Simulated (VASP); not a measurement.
# RbBe2Br4Cl (a cell with a defect) in VASP: a series of runs

One crystal, RbBe2Br4Cl (a cell with a defect), is run at these levels: PBE; tasks: single point, molecular dynamics.

All numbers are computed with VASP 6.6.1; they aren't measurements. Logs are shortened: lines on timing, memory, paths and dates and some standing lists are left out, and cuts for length are marked.

## Step 1: Starting point

The cell holds a defect, 8 atoms: a = 5.672 Å, b = 5.685 Å, c = 7.388 Å, α = 88.14°, β = 89.13°, γ = 60.87°.

The cell was built by a generator and needn't be a form met in nature.

## Step 2: Single point, PBE

INCAR reads:

```
SYSTEM = RbBe2Br4Cl
ALGO     = Normal         ! electronic algorithm
EDIFF    = 1E-6           ! SCF threshold, eV
ENCUT    = 520            ! plane-wave cutoff, eV
GGA      = PE             ! functional
ISIF     = 2              ! what is computed and relaxed
ISMEAR   = 0              ! smearing method
LASPH    = .TRUE.         ! aspherical terms in the spheres
LCHARG   = .TRUE.         ! write CHGCAR
LELF     = .TRUE.         ! ELF
LREAL    = .FALSE.        ! projectors in reciprocal space
LVHAR    = .TRUE.       
LWAVE    = .FALSE.        ! write WAVECAR
NBANDS   = 34             ! bands
NELM     = 100            ! most SCF steps
PREC     = Accurate       ! precision mode
SIGMA    = 0.1            ! smearing width, eV
```

KPOINTS reads:

```
k-points
0
G
  3 3 2
  0 0 0
```

POSCAR reads:

```
RbBe2Br4Cl
1.0
    4.8806250000      2.8889360000     -0.0079830000
    4.9111910000     -2.8640280000     -0.0404190000
    0.1680670000     -0.0839050000     -7.3854830000
Br Be Cl Rb
4 2 1 1
Direct
    0.3198365759      0.3190037047      0.1858990040
    0.5611995163      0.9265670416      0.4818131774
    0.6628528725      0.6683783403      0.8424914473
    0.0464922021      0.3462478380      0.5281865602
    0.6821928187      0.5925187485      0.6059007975
    0.3623270221      0.2984943789      0.4479866380
    0.4815635243      0.4959611837      0.5251115497
   -0.0032000826      0.9845795958      0.0026534248
```

Potentials or basis: VASP PAW PBE potentials, release 64 (Br, Be, Cl, Rb_sv).

Started as:

```console
> cat potpaw_PBE.64/Br/POTCAR potpaw_PBE.64/Be/POTCAR potpaw_PBE.64/Cl/POTCAR potpaw_PBE.64/Rb_sv/POTCAR > POTCAR
> mpirun -np 1 vasp_std > vasp.out
```

OUTCAR:

```text
SYSTEM = RbBe2Br4Cl
   EDIFF = 1E-6
   ENCUT = 520
   GGA = PE
   ISIF = 2
   ISMEAR = 0
   LASPH = .TRUE.
   LREAL = .FALSE.
   NELM = 100
   PREC = Accurate

 ion  position               nearest neighbor table
   1  0.320  0.319  0.186-   6 1.95   8 3.53   8 3.54   8 3.62
   2  0.561  0.927  0.482-   6 1.86   5 1.89   7 2.71   4 2.75
   3  0.663  0.668  0.842-   5 1.80   8 3.43   8 3.51   8 3.56
   4  0.046  0.346  0.528-   6 1.77   5 1.94   2 2.75   8 4.08
   5  0.682  0.593  0.606-   7 1.61   3 1.80   2 1.89   4 1.94
   6  0.362  0.298  0.448-   7 1.68   4 1.77   2 1.86   1 1.95
   7  0.482  0.496  0.525-   5 1.61   6 1.68   2 2.71
   8  0.997  0.985  0.003-   3 3.43   3 3.51   1 3.53   1 3.54   3 3.56   1 3.62   4 4.08

  LATTYP: Found a triclinic cell.
 ALAT       =     5.6854276109
 B/A-ratio  =     0.9975596482
 C/A-ratio  =     1.2994399073
 COS(alpha) =     0.0151986493
 COS(beta)  =     0.0324791673
 COS(gamma) =     0.4867703790

  Lattice vectors:

 A1 = (  -4.9111910000,   2.8640280000,   0.0404190000)
 A2 = (  -4.8806250000,  -2.8889360000,   0.0079830000)
 A3 = (  -0.1680670000,   0.0839050000,   7.3854830000)

Analysis of symmetry for initial positions (statically):
=====================================================================
 Subroutine PRICEL returns:
 Original cell was already a primitive cell.

 Routine SETGRP: Setting up the symmetry group for a
 triclinic supercell.

 Subroutine GETGRP returns: Found  1 space group operations
 (whereof  1 operations were pure point group operations)
 out of a pool of  2 trial point group operations.

The static configuration has the point symmetry C_1 .

Analysis of symmetry for dynamics (positions and initial velocities):
=====================================================================
 Subroutine PRICEL returns:
 Original cell was already a primitive cell.

 Routine SETGRP: Setting up the symmetry group for a
 triclinic supercell.

 Subroutine GETGRP returns: Found  1 space group operations
 (whereof  1 operations were pure point group operations)
 out of a pool of  2 trial point group operations.

The dynamic configuration has the point symmetry C_1 .

 Subroutine INISYM returns: Found  1 space group operations
 (whereof  1 operations are pure point group operations),
 and found     1 'primitive' translations

----------------------------------------------------------------------------------------

                                     Primitive cell

  volume of cell :     207.9855

  direct lattice vectors                    reciprocal lattice vectors
     4.880625000  2.888936000 -0.007983000     0.101684214  0.174361820  0.000333077
     4.911191000 -2.864028000 -0.040419000     0.102588214 -0.173302644  0.004303395
     0.168067000 -0.083905000 -7.385483000    -0.000671352  0.000759976 -0.135424670

  length of vectors
     5.671553167  5.685427611  7.387871528     0.201846067  0.201436510  0.135428466

  position of ions in fractional coordinates (direct lattice)
     0.319836576  0.319003705  0.185899004
     0.561199516  0.926567042  0.481813177
     0.662852872  0.668378340  0.842491447
     0.046492202  0.346247838  0.528186560
     0.682192819  0.592518748  0.605900797
     0.362327022  0.298494379  0.447986638
     0.481563524  0.495961184  0.525111550
     0.996799917  0.984579596  0.002653425

  ion indices of the primitive-cell ions
   primitive index   ion index
                 1           1
                 2           2
                 3           3
                 4           4
                 5           5
                 6           6
                 7           7
                 8           8

----------------------------------------------------------------------------------------

 KPOINTS: k-points

Automatic generation of k-mesh.
 Grid dimensions read from file:
 generate k-points for:    3    3    2

 Generating k-lattice:

  Cartesian coordinates                     Fractional coordinates (reciprocal lattice)
[... 45 lines left out ...]
   LHFCALC =     F    Hartree Fock is set to
   AEXX    =    0.0000 exact exchange contribution
   IVDW    =     0    specifies the selected vdW correction
   LEPSILON=     F    determine dielectric tensor
   LRPA    =     F    only Hartree local field effects (RPA)
 non-spin polarized calculation
 Gauss-broadening in eV      SIGMA  =   0.10
  energy-cutoff  :      520.00
  volume of cell :      207.99
 maximum number of plane-waves:      5622
 NGX is ok and might be reduce to    42
   NGX = 21   NGY = 21   NGZ = 27

 number of electron      47.9999994 magnetization

 Free energy of the ion-electron system (eV)
  ---------------------------------------------------
  ext. energy  EPLUGINS =         0.00000000
  ---------------------------------------------------
  free energy    TOTEN  =       -18.23192067 eV

  energy without entropy =      -18.23192067  energy(sigma->0) =      -18.23192067

 E-fermi :   1.4566     XC(G=0):  -7.8097

 val. band max:        0.9330926408   @ k =   0.3333   0.3333   0.0000
 cond. band min:       4.8771672819   @ k =   0.0000   0.0000   0.0000
 fundamental gap:      3.9440746411
 Fermi energy:         1.4565909930

 k-point     1 :       0.0000    0.0000    0.0000
  band No.  band energies     occupation
      1     -24.8288      2.00000
      2     -16.4418      2.00000
      3     -14.7454      2.00000
      4     -13.7100      2.00000
      5     -13.4089      2.00000
      6     -12.9072      2.00000
[... 26 lines left out ...]
     33       8.9657      0.00000
     34       9.0828      0.00000

 k-point     2 :       0.3333   -0.0000    0.0000
  band No.  band energies     occupation
      1     -24.8281      2.00000
      2     -16.2760      2.00000
      3     -14.8590      2.00000
      4     -14.0899      2.00000
      5     -13.2881      2.00000
      6     -12.8964      2.00000
[... 26 lines left out ...]
     33       8.6692      0.00000
     34       8.8866      0.00000
[... 257 lines left out ...]
     33       8.4673      0.00000
     34       8.8879      0.00000

 k-point    10 :      -0.3333    0.3333    0.5000
  band No.  band energies     occupation
      1     -24.8277      2.00000
      2     -16.1092      2.00000
      3     -15.1524      2.00000
      4     -14.0516      2.00000
      5     -13.3013      2.00000
      6     -12.8838      2.00000
[... 26 lines left out ...]
     33       8.7247      0.00000
     34       9.0214      0.00000

------------------------ aborting loop because EDIFF is reached ----------------------------------------

  FORCE on cell =-STRESS in cart. coord.  units (eV):
  Direction    XX          YY          ZZ          XY          YZ          ZX
  --------------------------------------------------------------------------------------
  -------------------------------------------------------------------------------------
  Total       39.4302240     32.3213562     32.7098091      0.9981828      0.5154033     -1.2976226
  in kB      303.7433915    248.9815520    251.9739262      7.6893153      3.9703136     -9.9959942
  external PRESSURE =     268.2329566 kB  Pullay stress =       0.0000000 kB

 VOLUME and BASIS-vectors are now :
 -----------------------------------------------------------------------------
  energy-cutoff  :      520.00
  volume of cell :      207.99
      direct lattice vectors                 reciprocal lattice vectors
     4.880625000  2.888936000 -0.007983000     0.101684214  0.174361820  0.000333077
     4.911191000 -2.864028000 -0.040419000     0.102588214 -0.173302644  0.004303395
     0.168067000 -0.083905000 -7.385483000    -0.000671352  0.000759976 -0.135424670

 POSITION                                       TOTAL-FORCE (eV/Angst)
 -----------------------------------------------------------------------------------
      3.15893     -0.00525     -1.38840         0.719620     -0.637598      4.784027
      7.37053     -1.07287     -3.60035         2.166789      2.879635      2.618255
      6.65927     -0.07000     -6.25451         0.671847     -0.621306     -7.331551
      2.01617     -0.90167     -3.91528        -5.226759     -2.248464     -2.651423
      6.34133      0.22298     -4.50427         4.177856      1.864933     -0.506433
      3.30964      0.15426     -3.32356         1.096735      1.303449      2.362806
      4.87435     -0.07330     -3.90209        -3.641985     -2.502643      0.829508
      9.70091      0.05960     -0.06735         0.035898     -0.038006     -0.105188
 -----------------------------------------------------------------------------------
    total drift:                                0.000208      0.000325      0.000161

  FREE ENERGIE OF THE ION-ELECTRON SYSTEM (eV)
  ---------------------------------------------------
  free  energy   TOTEN  =       -18.2319206738 eV

  energy  without entropy=      -18.2319206738  energy(sigma->0) =      -18.23192067
```

Run time: 46 s. Hardware: 1 thread of Intel Xeon 6975P-C (Granite Rapids), shared host; peak memory 0.33 GiB.

What came out:

```
Free energy            : -18.2319 eV
Pressure               : 26.8 GPa
Largest force          : 7.388 eV/Å
Band gap on the k mesh : 3.94 eV, indirect (least direct gap 4.03 eV)
```

Forces in eV/Å, atoms in the order of the input:
```
Br   0.720 -0.638  4.784
Br   2.167  2.880  2.618
Br   0.672 -0.621 -7.332
Br  -5.227 -2.248 -2.651
Be   4.178  1.865 -0.506
Be   1.097  1.303  2.363
Cl  -3.642 -2.503  0.830
Rb   0.036 -0.038 -0.105
```

Stress tensor (GPa, compression positive):
```
30.37  0.77 -1.00
 0.77 24.90  0.40
-1.00  0.40 25.20
```

Caveat: the k mesh is coarse (spacing up to 0.43 Å⁻¹), so the values aren't converged; so large a pressure means that the cell lies far from this level's equilibrium, or that cutoff or potentials fall short. As with any semilocal functional, this PBE gap is likely too small.

## Step 3: Single point, PBE

INCAR reads:

```
  ALGO = Normal
  EDIFF = 1E-6
  ENCUT = 520
  GGA = PE
  ISIF = 2
  ISMEAR = 0
  LASPH = True
  LCHARG = False
  LREAL = False
  LWAVE = False
  NBANDS = 34
  NELM = 100
  PREC = Accurate
  SIGMA = 0.1
```

KPOINTS reads:

```
k-points
0
Gamma
  3 3 2
```

POSCAR reads:

```
RbBe2Br4Cl
1.0
    4.8806250000      2.8889360000     -0.0079830000
    4.9111910000     -2.8640280000     -0.0404190000
    0.1680670000     -0.0839050000     -7.3854830000
Br Be Cl Rb
4 2 1 1
Direct
    0.3230158246      0.3220341551      0.1643311705
    0.5594240499      0.9281568690      0.4642156708
    0.6654401798      0.6701227964      0.8859858045
    0.0516255763      0.3210149582      0.5246428391
    0.7206546144      0.6103455149      0.6375235660
    0.3962311954      0.3080992426      0.4143222350
    0.4585797995      0.5285830882      0.5354380150
   -0.0098280362      0.9857961272     -0.0021485983
```

Potentials or basis: VASP PAW PBE potentials, release 64 (Br, Be, Cl, Rb_sv).

Started as:

```console
> cat potpaw_PBE.64/Br/POTCAR potpaw_PBE.64/Be/POTCAR potpaw_PBE.64/Cl/POTCAR potpaw_PBE.64/Rb_sv/POTCAR > POTCAR
> mpirun -np 1 vasp_std > vasp.out
```

It took 43 s on 1 thread of Intel Xeon 6975P-C (Granite Rapids), shared host; peak memory 0.33 GiB.

The run converged. Its results:

| Property | Result |
| --- | --- |
| Free energy | -22.0527 eV |
| Pressure | 17.9 GPa |
| Largest force | 4.745 eV/Å |
| Band gap on the k mesh | 3.65 eV, indirect (least direct gap 3.66 eV) |

Forces on the atoms (eV/Å):
```
Br   0.413 -0.870  4.647
Br   1.741  3.671  1.452
Br   0.178 -0.482 -3.753
Br  -1.942 -0.918 -1.264
Be   0.140  0.387  1.524
Be  -0.474 -0.298 -0.531
Cl  -0.239 -1.475 -1.963
Rb   0.183 -0.015 -0.111
```

Stress tensor (GPa, compression positive):
```
17.21 -2.24  0.08
-2.24 18.70  0.14
 0.08  0.14 17.87
```

Levels at points of the mesh, in eV from the valence-band top:
```csv
k point,band 21,band 22,band 23,band 24,band 25,band 26,band 27,band 28
"(0.00, 0.00, 0.00)",-1.29,-1.11,-0.96,-0.02,3.65,4.53,4.81,5.70
"(0.00, 0.00, 0.50)",-1.60,-1.56,-1.02,0.00,4.51,4.77,5.28,5.47
```

Caveat: the k mesh is coarse (spacing up to 0.43 Å⁻¹), so the values aren't converged; so large a pressure means that the cell lies far from this level's equilibrium, or that cutoff or potentials fall short. As with any semilocal functional, this PBE gap is likely too small.

## Step 4: Single point, PBE

INCAR reads:

```
ALGO = Fast ; EDIFF = 1E-6
ENCUT = 520 ; GGA = PE
ISIF = 2 ; ISMEAR = 0
LASPH = True ; LCHARG = False
LREAL = False ; LWAVE = False
NBANDS = 34 ; NELM = 100
PREC = Accurate ; SIGMA = 0.1
```

KPOINTS is that of step 3.

POSCAR reads:

```
RbBe2Br4Cl
1.0
    4.8806250000      2.8889360000     -0.0079830000
    4.9111910000     -2.8640280000     -0.0404190000
    0.1680670000     -0.0839050000     -7.3854830000
Br Be Cl Rb
4 2 1 1
Direct
    0.3239369175      0.3292802442      0.1316868285
    0.5749274248      0.9206334552      0.4436391324
    0.6670522895      0.6733676731      0.9364102623
    0.0475638786      0.2964938552      0.5252761820
    0.7980150021      0.6350282557      0.6531143920
    0.4131292100      0.3160726087      0.3899057991
    0.4171831396      0.5650765605      0.5526166396
   -0.0156619990      0.9873663411     -0.0063209583
```

Started as:

```console
> cat potpaw_PBE.64/Br/POTCAR potpaw_PBE.64/Be/POTCAR potpaw_PBE.64/Cl/POTCAR potpaw_PBE.64/Rb_sv/POTCAR > POTCAR
> mpirun -np 1 vasp_std > vasp.out
```

Wall time 51 s (1 thread of Intel Xeon 6975P-C (Granite Rapids), shared host); peak memory 0.34 GiB.

It converged, with:

```yaml
Free_energy: -23.6838 eV
Pressure: 9.5 GPa
Largest_force: 3.821 eV/Å
Band_gap_on_the_k_mesh: 2.94 eV, indirect (least direct gap 2.95 eV)
```

Forces on the atoms (eV/Å):
```
Br   0.369 -0.642  2.004
Br   2.035  3.172  0.632
Br   0.193  0.282  0.997
Br  -1.104 -0.707 -0.762
Be  -0.862 -1.041 -0.578
Be   0.413 -0.876 -1.310
Cl  -1.526 -0.162 -0.888
Rb   0.482 -0.025 -0.096
```

Stress tensor (GPa, compression positive):
```
11.00 -1.25  1.04
-1.25 12.82 -0.53
 1.04 -0.53  4.74
```

Levels at points of the mesh, in eV from the valence-band top:
```tsv
k point	band 22	band 23	band 24	band 25	band 26	band 27
(0.00, 0.00, 0.00)	-1.33	-0.99	-0.01	2.94	4.39	4.73
(0.00, 0.00, 0.50)	-1.62	-1.07	0.00	3.58	4.48	5.13
```

Caveat: the k mesh is coarse (spacing up to 0.43 Å⁻¹), so the values aren't converged. A hybrid or GW would open this gap; PBE tends to underestimate it.

## Step 5: Molecular dynamics, PBE

INCAR reads:

```
PREC = Accurate
ENCUT = 520
EDIFF = 1E-5
ISMEAR = 0
SIGMA = 0.1
LREAL = F
LASPH = T
NELM = 100
ALGO = Normal
ISIF = 2
LWAVE = F
LCHARG = T
GGA = PE
NBANDS = 34
IBRION = 0
NSW = 40
POTIM = 1.0
TEBEG = 1200.0
TEEND = 1200.0
ISYM = 0
NELMIN = 4
RANDOM_SEED = 537173 0 0
MDALGO = 1
ANDERSEN_PROB = 0.0
```

KPOINTS reads:

```
regular mesh
0
Gamma
  3 3 2
```

POSCAR reads:

```
RbBe2Br4Cl
1.0
    4.8806250000      2.8889360000     -0.0079830000
    4.9111910000     -2.8640280000     -0.0404190000
    0.1680670000     -0.0839050000     -7.3854830000
Br Be Cl Rb
4 2 1 1
Direct
    0.3156950000      0.3205310000      0.1914510000
    0.5773800000      0.9201330000      0.4906670000
    0.6589930000      0.6696470000      0.8225530000
    0.0305390000      0.3624840000      0.5373700000
    0.7238470000      0.5986540000      0.5850000000
    0.3656300000      0.2699220000      0.4307800000
    0.4729190000      0.4754840000      0.5151870000
    0.0029130000      0.9836610000      0.0073750000
```

Started as:

```console
> cat potpaw_PBE.64/Br/POTCAR potpaw_PBE.64/Be/POTCAR potpaw_PBE.64/Cl/POTCAR potpaw_PBE.64/Rb_sv/POTCAR > POTCAR
> mpirun -np 1 vasp_std > vasp.out
```

Wall time 10 min (1 thread of Intel Xeon 6975P-C (Granite Rapids), shared host); peak memory 0.43 GiB.

Step by step:
| step | potential energy change (eV) | largest force (eV/Å) | pressure (GPa) | volume (Å³) | temperature (K) |
| --- | --- | --- | --- | --- | --- |
| 1 | 0.0000 | 9.1774 | 30.85 | 207.99 | 1228 |
| 2 | -0.0917 | 9.2244 | 30.81 | 207.99 | 1328 |
| 3 | -0.2098 | 9.7746 | 30.70 | 207.99 | 1458 |
| 4 | -0.3441 | 10.3117 | 30.55 | 207.99 | 1606 |
| 5 | -0.4950 | 10.7810 | 30.34 | 207.99 | 1774 |
| 6 | -0.6689 | 11.1201 | 30.06 | 207.99 | 1967 |
| 7 | -0.8723 | 11.2707 | 29.70 | 207.99 | 2192 |
| 8 | -1.1054 | 11.1880 | 29.27 | 207.99 | 2449 |
| 9 | -1.3583 | 10.8635 | 28.79 | 207.99 | 2727 |
| 10 | -1.6104 | 10.3180 | 28.28 | 207.99 | 3003 |
| 11 | -1.8339 | 9.6082 | 27.80 | 207.99 | 3248 |
| 12 | -2.0031 | 8.8070 | 27.38 | 207.99 | 3434 |
| 13 | -2.1055 | 7.9904 | 27.03 | 207.99 | 3548 |
| 14 | -2.1534 | 7.2268 | 26.74 | 207.99 | 3603 |
| 15 | -2.1879 | 7.7801 | 26.46 | 207.99 | 3646 |
| 16 | -2.2698 | 9.0946 | 26.12 | 207.99 | 3740 |
| 17 | -2.4546 | 9.5950 | 25.65 | 207.99 | 3946 |
| 18 | -2.7658 | 9.1834 | 25.00 | 207.99 | 4289 |
| 19 | -3.1825 | 7.9890 | 24.22 | 207.99 | 4746 |
| 20 | -3.6528 | 6.3030 | 23.35 | 207.99 | 5262 |
| 21 | -4.1193 | 5.3047 | 22.46 | 207.99 | 5775 |
| 22 | -4.5410 | 5.4478 | 21.62 | 207.99 | 6240 |
| 23 | -4.9002 | 5.6210 | 20.86 | 207.99 | 6637 |
| 24 | -5.1990 | 5.7866 | 20.16 | 207.99 | 6969 |
| 25 | -5.4517 | 5.8995 | 19.53 | 207.99 | 7250 |
| 26 | -5.6762 | 5.9197 | 18.94 | 207.99 | 7499 |
| 27 | -5.8893 | 5.8202 | 18.35 | 207.99 | 7736 |
| 28 | -6.1027 | 5.5838 | 17.77 | 207.99 | 7972 |
| 29 | -6.3223 | 5.2146 | 17.16 | 207.99 | 8215 |
| 30 | -6.5481 | 4.7313 | 16.55 | 207.99 | 8464 |
| 31 | -6.7763 | 4.1628 | 15.91 | 207.99 | 8716 |
| 32 | -7.0004 | 3.6427 | 15.28 | 207.99 | 8964 |
| 33 | -7.2141 | 3.4502 | 14.65 | 207.99 | 9200 |
| 34 | -7.4117 | 3.2494 | 14.03 | 207.99 | 9418 |
| 35 | -7.5893 | 3.0511 | 13.44 | 207.99 | 9614 |
| 36 | -7.7452 | 2.8660 | 12.87 | 207.99 | 9786 |
| 37 | -7.8791 | 2.7042 | 12.32 | 207.99 | 9934 |
| 38 | -7.9923 | 2.5737 | 11.80 | 207.99 | 10060 |
| 39 | -8.0868 | 2.4788 | 11.30 | 207.99 | 10164 |
| 40 | -8.1648 | 2.4582 | 10.81 | 207.99 | 10251 |

Caveat: the k mesh is coarse (spacing up to 0.43 Å⁻¹), so the values aren't converged.
